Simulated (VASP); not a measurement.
# LuSe (I4/mmm) in VASP: notebook, part 2 of 2

VASP 6.6.1. The steps go on from the part before.

### Step 4. Single point, PBEsol (20.53 Å³/atom)

This run uses another cell than the first one, of 20.53 Å³/atom.

Input file INCAR:

```
SYSTEM = LuSe
PREC = Accurate
ENCUT = 520
EDIFF = 1E-6
ISMEAR = 0
SIGMA = 0.15
LREAL = .False.
LASPH = .True.
NELM = 100
ALGO = Normal
ISIF = 2
LWAVE = .False.
LCHARG = .False.
GGA = PS
NBANDS = 22
```

Input file KPOINTS:

```
Automatic mesh
0
Gamma
  16 16 16
  0 0 0
```

Input file POSCAR:

```
LuSe
1.0
    0.0000000000      2.7937546838      2.6305994103
    2.7937546838      0.0000000000      2.6305994103
    2.7937546838      2.7937546838      0.0000000000
Lu Se
1 1
Direct
    0.5000000000      0.5000000000      0.5000000000
    0.0000000000      0.0000000000      0.0000000000
```

Potentials or basis: VASP PAW PBE potentials, release 64 (Lu, Se).

On the command line:

```bash
$ cat potpaw_PBE.64/Lu/POTCAR potpaw_PBE.64/Se/POTCAR > POTCAR
$ mpirun -np 1 vasp_std > vasp.out
```

OUTCAR:

```text
SYSTEM = LuSe
   PREC = Accurate
   ENCUT = 520
   EDIFF = 1E-6
   ISMEAR = 0
   LREAL = .False.
   LASPH = .True.
   NELM = 100
   ISIF = 2
   GGA = PS

 ion  position               nearest neighbor table
   1  0.500  0.500  0.500-   2 2.63   2 2.63   2 2.79   2 2.79   2 2.79   2 2.79
   2  0.000  0.000  0.000-   1 2.63   1 2.63   1 2.79   1 2.79   1 2.79   1 2.79

  LATTYP: Found a body centered tetragonal cell.
 ALAT       =     3.9509657638
 C/A-ratio  =     1.3316234903

  Lattice vectors:

 A1 = (   0.0000000000,  -2.7937546838,  -2.6305994103)
 A2 = (   0.0000000000,   2.7937546838,  -2.6305994103)
 A3 = (   2.7937546838,   0.0000000000,   2.6305994103)

Analysis of symmetry for initial positions (statically):
=====================================================================
 Subroutine PRICEL returns:
 Original cell was already a primitive cell.

 Routine SETGRP: Setting up the symmetry group for a
 body centered tetragonal supercell.

 Subroutine GETGRP returns: Found 16 space group operations
 (whereof 16 operations were pure point group operations)
 out of a pool of 16 trial point group operations.

The static configuration has the point symmetry D_4h.

Analysis of symmetry for dynamics (positions and initial velocities):
=====================================================================
 Subroutine PRICEL returns:
 Original cell was already a primitive cell.

 Routine SETGRP: Setting up the symmetry group for a
 body centered tetragonal supercell.

 Subroutine GETGRP returns: Found 16 space group operations
 (whereof 16 operations were pure point group operations)
 out of a pool of 16 trial point group operations.

The dynamic configuration has the point symmetry D_4h.

 Subroutine INISYM returns: Found 16 space group operations
 (whereof 16 operations are pure point group operations),
 and found     1 'primitive' translations

----------------------------------------------------------------------------------------

                                     Primitive cell

  volume of cell :      41.0640

  direct lattice vectors                    reciprocal lattice vectors
     0.000000000  2.793754684  2.630599410    -0.178970617  0.178970617  0.190070749
     2.793754684  0.000000000  2.630599410     0.178970617 -0.178970617  0.190070749
     2.793754684  2.793754684  0.000000000     0.178970617  0.178970617 -0.190070749

  length of vectors
     3.837332210  3.837332210  3.950965764     0.316524649  0.316524649  0.316524649

  position of ions in fractional coordinates (direct lattice)
     0.500000000  0.500000000  0.500000000
     0.000000000  0.000000000  0.000000000

  ion indices of the primitive-cell ions
   primitive index   ion index
                 1           1
                 2           2

----------------------------------------------------------------------------------------

 KPOINTS: Automatic mesh

Automatic generation of k-mesh.
 Grid dimensions read from file:
 generate k-points for:   16   16   16

 Generating k-lattice:

  Cartesian coordinates                     Fractional coordinates (reciprocal lattice)
    -0.011185664  0.011185664  0.011879422     0.062500000 -0.000000000  0.000000000
     0.011185664 -0.011185664  0.011879422    -0.000000000  0.062500000  0.000000000
     0.011185664  0.011185664 -0.011879422     0.000000000  0.000000000  0.062500000

  Length of vectors
     0.019782791  0.019782791  0.019782791

  Shift w.r.t. Gamma in fractional coordinates (k-lattice)
     0.000000000  0.000000000  0.000000000

 Subroutine IBZKPT returns following result:
 ===========================================

 Found    349 irreducible k-points:

 Following reciprocal coordinates:
            Coordinates               Weight
  0.000000  0.000000  0.000000      1.000000
  0.062500  0.000000  0.000000      8.000000
  0.125000  0.000000  0.000000      8.000000
  0.187500 -0.000000  0.000000      8.000000
  0.250000  0.000000  0.000000      8.000000
  0.312500  0.000000  0.000000      8.000000
[... 16 lines left out ...]
 -0.125000  0.062500  0.000000      8.000000
 -0.062500  0.062500  0.000000      4.000000
 [... further k-points ...]
   k-points           NKPTS =    349   k-points in BZ     NKDIM =    349   number of bands    NBANDS=     22
   number of dos      NEDOS =    301   number of ions     NIONS =      2
   total plane-waves  NPLWV =  27000
   dimension x,y,z NGX =    30 NGY =   30 NGZ =   30
   dimension x,y,z NGXF=    60 NGYF=   60 NGZF=   60
   ions per type =               1   1
   NGX,Y,Z   is equivalent  to a cutoff of  13.00, 13.00, 12.62 a.u.
   NGXF,Y,Z  is equivalent  to a cutoff of  25.99, 25.99, 25.25 a.u.
 SYSTEM =  LuSe
   PREC   = accura    normal or accurate (medium, high low for compatibility)
   ISTART =      0    job   : 0-new  1-cont  2-samecut
   ICHARG =      2    charge: 1-file 2-atom 10-const
   ISPIN  =      1    spin polarized calculation?
   LNONCOLLINEAR =      F non collinear calculations
   LSORBIT =      F    spin-orbit coupling
   LASPH  =      T    aspherical Exc in radial PAW
   ENCUT  =  520.0 eV  38.22 Ry    6.18 a.u.   7.13  7.13  7.35*2*pi/ulx,y,z
   NELM   =    100;   NELMIN=  2; NELMDL= -5     # of ELM steps
   EDIFF  = 0.1E-05   stopping-criterion for ELM
   LREAL  =      F    real-space projection
   EDIFFG = 0.1E-04   stopping-criterion for IOM
   NSW    =      0    number of steps for IOM
   IBRION =     -1    ionic relax: 0-MD 1-quasi-New 2-CG
   NFREE  =      0    steps in history (QN), initial steepest desc. (CG)
   ISIF   =      2    stress and relaxation
   ISYM   =      2    0-nonsym 1-usesym 2-fastsym
   POTIM  = 0.5000    time-step for ionic-motion
   TEBEG  =    0.0;   TEEND  =   0.0 temperature during run
   PSTRESS=    0.0 pullay stress
   NELECT =      31.0000    total number of electrons
   NUPDOWN=      -1.0000    fix difference up-down
   EMIN   =  10.00;   EMAX   =-10.00  energy-range for DOS
   EFERMI =   0.00;   METHOD = LEGACY
   ISMEAR =     0;   SIGMA  =   0.15  broadening in eV -4-tet -1-fermi 0-gaus
   EFERMI_NEDOS =   21; number of points for ismear=-14 and -15
   IALGO  =     38    algorithm
   IMIX   =      4    mixing-type and parameters
     AMIX     =   0.40;   BMIX     =  1.00
     AMIX_MAG =   1.60;   BMIX_MAG =  1.00
  volume/ion in A,a.u.               =      20.53       138.56
  Fermi-wavevector in a.u.,A,eV,Ry     =   1.490648  2.816915 30.232556  2.222030
  Thomas-Fermi vector in A             =   2.603403
   LORBIT       =      0    0 simple, 1 ext, 2 COOP (PROOUT), +10 PAW based schemes
   GGA     = PS    functional components
   LHFCALC =     F    Hartree Fock is set to
   AEXX    =    0.0000 exact exchange contribution
   IVDW    =     0    specifies the selected vdW correction
   LEPSILON=     F    determine dielectric tensor
   LRPA    =     F    only Hartree local field effects (RPA)
 non-spin polarized calculation
 Gauss-broadening in eV      SIGMA  =   0.15
  energy-cutoff  :      520.00
  volume of cell :       41.06
 maximum number of plane-waves:      1126
 NGX is ok and might be reduce to    30
   NGX = 15   NGY = 15   NGZ = 15

 number of electron      31.0000005 magnetization

 Free energy of the ion-electron system (eV)
  ---------------------------------------------------
  ext. energy  EPLUGINS =         0.00000000
  ---------------------------------------------------
  free energy    TOTEN  =       -11.92193859 eV

  energy without entropy =      -11.91292416  energy(sigma->0) =      -11.91743137

 E-fermi :   6.1024     XC(G=0): -11.5182

 val. band max:        6.0984747756   @ k =  -0.1250   0.1250   0.0000
 cond. band min:       6.1042780668   @ k =  -0.1250   0.0625   0.1875
 fundamental gap:      0.0058032912
 Fermi energy:         6.1023593456

 k-point     1 :       0.0000    0.0000    0.0000
  band No.  band energies     occupation
      1     -51.0669      2.00000
      2     -21.7657      2.00000
      3     -21.7454      2.00000
      4     -21.7454      2.00000
      5      -9.9950      2.00000
      6      -0.0293      2.00000
[... 14 lines left out ...]
     21       7.6280      0.00000
     22      12.7166      0.00000
[... 552 lines left out ...]
  band No.  band energies     occupation
      1     -51.0662      2.00000
      2     -21.7721      2.00000
      3     -21.7650      2.00000
      4     -21.7466      2.00000
      5      -9.8843      2.00000
      6      -0.0503      2.00000
[... 14 lines left out ...]
     21       7.8122      0.00000
     22      13.1973      0.00000

 [... further k-points ...]

------------------------ aborting loop because EDIFF is reached ----------------------------------------

  FORCE on cell =-STRESS in cart. coord.  units (eV):
  Direction    XX          YY          ZZ          XY          YZ          ZX
  --------------------------------------------------------------------------------------
  -------------------------------------------------------------------------------------
  Total       -0.0343836     -0.0343836      4.4934197      0.0000000      0.0000000     -0.0000000
  in kB       -1.3415307     -1.3415307    175.3179226      0.0000000      0.0000000     -0.0000000
  external PRESSURE =      57.5449537 kB  Pullay stress =       0.0000000 kB

 VOLUME and BASIS-vectors are now :
 -----------------------------------------------------------------------------
  energy-cutoff  :      520.00
  volume of cell :       41.06
      direct lattice vectors                 reciprocal lattice vectors
     0.000000000  2.793754684  2.630599410    -0.178970617  0.178970617  0.190070749
     2.793754684  0.000000000  2.630599410     0.178970617 -0.178970617  0.190070749
     2.793754684  2.793754684  0.000000000     0.178970617  0.178970617 -0.190070749

 POSITION                                       TOTAL-FORCE (eV/Angst)
 -----------------------------------------------------------------------------------
      2.79375      2.79375      2.63060        -0.000000      0.000000      0.000000
      0.00000      0.00000      0.00000         0.000000      0.000000      0.000000
 -----------------------------------------------------------------------------------
    total drift:                                0.000000     -0.000000      0.000000

  FREE ENERGIE OF THE ION-ELECTRON SYSTEM (eV)
  ---------------------------------------------------
  free  energy   TOTEN  =       -11.9219385878 eV

  energy  without entropy=      -11.9129241573  energy(sigma->0) =      -11.91743137
```

OSZICAR:

```text
N       E                     dE             d eps       ncg     rms          rms(c)
DAV:   1     0.141625259374E+03    0.14163E+03   -0.12446E+04 20502   0.437E+03
DAV:   2     0.200478222509E+01   -0.13962E+03   -0.13237E+03 17252   0.495E+02
DAV:   3    -0.115907569495E+02   -0.13596E+02   -0.13364E+02 21698   0.896E+01
DAV:   4    -0.121177985905E+02   -0.52704E+00   -0.52168E+00 21292   0.149E+01
DAV:   5    -0.121345656356E+02   -0.16767E-01   -0.16757E-01 20556   0.244E+00    0.653E+00
DAV:   6    -0.119564165210E+02    0.17815E+00   -0.37308E-01 25768   0.272E+01    0.366E+00
DAV:   7    -0.119246626610E+02    0.31754E-01   -0.16857E-01 23706   0.436E+00    0.950E-01
DAV:   8    -0.119219686296E+02    0.26940E-02   -0.15159E-02 25110   0.247E+00    0.150E-01
DAV:   9    -0.119219005275E+02    0.68102E-04   -0.14490E-03 24314   0.533E-01    0.715E-02
DAV:  10    -0.119219377663E+02   -0.37239E-04   -0.12235E-04 23750   0.156E-01    0.207E-02
DAV:  11    -0.119219386226E+02   -0.85635E-06   -0.12623E-05 26064   0.620E-02    0.565E-03
DAV:  12    -0.119219385878E+02    0.34786E-07   -0.12393E-06 13718   0.126E-02
   1 F= -.11921939E+02 E0= -.11917431E+02  d E =-.901443E-02
```

Run time: 10 min. Hardware: 1 thread of Intel Xeon 8259CL, shared host; peak memory 0.46 GiB.

Results:

* Free energy: -11.9219 eV
* Pressure: 5.8 GPa
* Band gap on the k mesh: zero (an odd number of electrons rules out a gap without spin polarisation)

Levels at points of the mesh, in eV from the Fermi level:
| k point | band 12 | band 13 | band 14 | band 15 | band 16 | band 17 | band 18 | band 19 | band 20 | band 21 |
| --- | --- | --- | --- | --- | --- | --- | --- | --- | --- | --- |
| (0.00, 0.00, 0.00) | -5.90 | -2.89 | -2.89 | -2.67 | -0.49 | -0.49 | 0.10 | 0.11 | 0.50 | 1.53 |
| (0.50, 0.00, 0.00) | -5.91 | -5.91 | -5.34 | -5.32 | 1.70 | 2.67 | 2.89 | 3.02 | 5.42 | 6.23 |
| (0.50, 0.50, 0.00) | -5.91 | -5.81 | -4.20 | -4.20 | -2.62 | 1.33 | 2.22 | 3.91 | 3.91 | 4.80 |
| (0.50, 0.00, 0.50) | -5.93 | -5.91 | -3.88 | -3.84 | -2.58 | 1.30 | 2.15 | 3.79 | 4.19 | 4.58 |

Caveat: the stress differs along the axes, from -0 to 18 GPa; the PAW data sets were made with another functional, which shifts forces and pressure a little; spin-orbit coupling is left out, which moves the levels of the heavy elements; an odd number of electrons without spin polarisation forces a metal; a magnetic or distorted state may lie lower.

### Step 5. The runs side by side

```tsv
cell	gap on the mesh (eV)	pressure (GPa)
a = 3.916, b = 3.916, c = 4.032 Å, angles 59.0, 59.0, 62.0°, 2 atoms	none	-0.4
a = 3.827, b = 3.827, c = 3.977 Å, angles 58.7, 58.7, 62.6°, 2 atoms	none	6.7
a = 3.837, b = 3.837, c = 3.951 Å, angles 59.0, 59.0, 62.0°, 2 atoms	none	5.8
```

Alike in all rows: task single point; level PBEsol; potentials or basis VASP PAW PBE potentials, release 64 (Lu, Se); no spin polarisation; k mesh 16 × 16 × 16; cutoff (eV) 520; smearing gaussian 0.15 eV.

Caveats: the PAW data sets were made with another functional, which shifts forces and pressure a little; spin-orbit coupling is left out, which moves the levels of the heavy elements; an odd number of electrons without spin polarisation forces a metal; a magnetic or distorted state may lie lower; the stress differs along the axes, from -5 to 9 GPa (at least some runs); the stress differs along the axes, from -1 to 23 GPa (at least some runs); the stress differs along the axes, from -0 to 18 GPa (at least some runs).

Absolute energies hang on the potentials; compare differences alone.
